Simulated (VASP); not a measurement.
Input:

```
CELL_PARAMETERS angstrom
      4.97230     0.00000     0.00000
      0.00000     4.97230     0.00000
      0.00000     0.00000    19.25780
ATOMIC_POSITIONS crystal
  Ni 0.25000 0.25011 0.36368
  Ni 0.75000 0.25053 0.36369
  Ni 0.25000 0.74989 0.36368
  Ni 0.75000 0.74947 0.36369
  Ni 0.99965 0.00000 0.45378
  Ni 0.50035 0.00000 0.45378
  Ni 0.00033 0.50000 0.45347
  Ni 0.49967 0.50000 0.45347
  Ni 0.25000 0.25152 0.54584
  Ni 0.75000 0.24990 0.54637
  Ni 0.25000 0.74848 0.54584
  Ni 0.75000 0.75010 0.54637
  Ni 0.99061 0.00000 0.63554
  Ni 0.50939 0.00000 0.63554
  Ni 0.99837 0.50000 0.63566
  Ni 0.50163 0.50000 0.63566
  F  0.25000 0.00000 0.71127
```
Starting moments (μB, in the order of the record's atoms Ni Ni Ni Ni Ni Ni Ni Ni Ni Ni Ni Ni Ni Ni Ni Ni F): 0.8 0.8 0.8 0.8 0.8 0.8 0.8 0.8 0.8 0.8 0.8 0.8 0.8 0.8 0.8 0.8 0.0.

Calculation: PBE GGA, VASP's PBE PAW potentials (set 64) (plane waves; VASP). Numerical set-up: PREC = Normal, EDIFF = 1E-5, 400 eV cut-off, 5×5×1 Γ-centred mesh, first-order Methfessel-Paxton smearing of 0.10 eV, potentials Ni F.

At this cut-off the stress carries a Pulay error, but the cell was held fixed and only the ions moved. The moments were started parallel, and other spin orders were not tried in this run.

Question: The ions are relaxed. What does this cell relax into?

Answer: 
```
CELL_PARAMETERS angstrom
      4.97230     0.00000     0.00000
      0.00000     4.97230     0.00000
      0.00000     0.00000    19.25780
ATOMIC_POSITIONS crystal
  Ni 0.25000 0.24932 0.36490
  Ni 0.75000 0.25060 0.36490
  Ni 0.25000 0.75068 0.36490
  Ni 0.75000 0.74940 0.36490
  Ni 0.99934 0.00000 0.45345
  Ni 0.50066 0.00000 0.45345
  Ni 0.00038 0.50000 0.45282
  Ni 0.49962 0.50000 0.45282
  Ni 0.25000 0.24891 0.54528
  Ni 0.75000 0.24724 0.54559
  Ni 0.25000 0.75109 0.54528
  Ni 0.75000 0.75276 0.54559
  Ni 0.99264 0.00000 0.63827
  Ni 0.50736 0.00000 0.63827
  Ni 0.99692 0.50000 0.63168
  Ni 0.50308 0.50000 0.63168
  F  0.25000 0.00000 0.71358
``` The cell ends with 11.41 μB, on the sites 0.74 0.74 0.74 0.74 0.68 0.68 0.70 0.70 0.71 0.69 0.71 0.69 0.77 0.77 0.76 0.76 0.07 μB.

Question: How much energy does the relaxation gain?

Answer: The energy (σ→0) changes by -3.6 meV/atom, in 8 ionic steps.

| step | E(σ→0) (eV) | max force (eV/Å) | pressure (GPa) | volume (Å³) |
|---|---|---|---|---|
| 1 | -85.5103 | 0.388 | -1.94 | 476.13 |
| 2 | -85.5389 | 0.280 | -1.80 | 476.13 |
| 3 | -85.5481 | 0.417 | -1.63 | 476.13 |
| 4 | -85.5647 | 0.128 | -1.55 | 476.13 |
| 5 | -85.5663 | 0.140 | -1.51 | 476.13 |
| 6 | -85.5708 | 0.050 | -1.56 | 476.13 |
| 7 | -85.5711 | 0.047 | -1.56 | 476.13 |
| 8 | -85.5717 | 0.029 | -1.56 | 476.13 |

The cell is a thin slab with vacuum, built from Ni (fcc): (100) face, F adsorbed on a bridge site. Symmetry keeps F from sliding sideways off the bridge, so this may be a saddle point and not the most stable site; other sites were not tried in this run.
